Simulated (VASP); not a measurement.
```
MnF2
1.0
    4.86161     0.00000     0.00000
    0.00000     4.86161     0.00000
    0.00000     0.00000     3.30031
Mn F
2 4
Cartesian
  0.00000   0.00000   0.00000
  2.43081   2.43081   1.65016
  1.47846   1.47846   0.00000
  3.90927   0.95234   1.65016
  0.95234   3.90927   1.65016
  3.38315   3.38315   0.00000
```
Starting moments (μB, in the order of the record's atoms Mn Mn F F F F): 4.6 -4.6 0.0 0.0 0.0 0.0.

The numbers are results of r2SCAN meta-GGA, VASP's PBE PAW potentials (set 64) (plane waves; VASP), not measurements. Run with 520 eV cut-off, 5×5×8 Γ-centred mesh, tetrahedra with Blöchl corrections, potentials Mn_pv F.

Tabulate the total density of states (states/eV per cell) against energy (eV; zero at the valence-band maximum or, without a gap, the Fermi level). Give values at single, widely spaced energies: narrow peaks between them are missed, so the rows can't be summed to count electrons.

| E (eV) | DOS (states/eV) |
|---|---|
| -9.95 | 0.00 |
| -9.28 | 0.00 |
| -8.61 | 0.00 |
| -7.93 | 0.00 |
| -7.26 | 0.49 |
| -6.59 | 5.18 |
| -5.92 | 8.16 |
| -5.13 | 9.56 |
| -4.46 | 10.5 |
| -3.78 | 0.04 |
| -3.11 | 0.00 |
| -2.44 | 0.00 |
| -1.76 | 0.12 |
| -1.09 | 0.41 |
| -0.42 | 3.87 |
| 0.25 | 0.00 |
| 0.93 | 0.00 |
| 1.60 | 0.00 |
| 2.39 | 0.00 |
| 3.06 | 0.00 |
| 3.73 | 0.44 |
| 4.41 | 15.5 |
| 5.08 | 5.17 |
| 5.75 | 0.00 |
| 6.42 | 0.00 |
Within 2 eV below the valence-band maximum the largest weight inside VASP's projection spheres is Mn d.

The compound is MnF2 in the rutile structure. It was relaxed first.
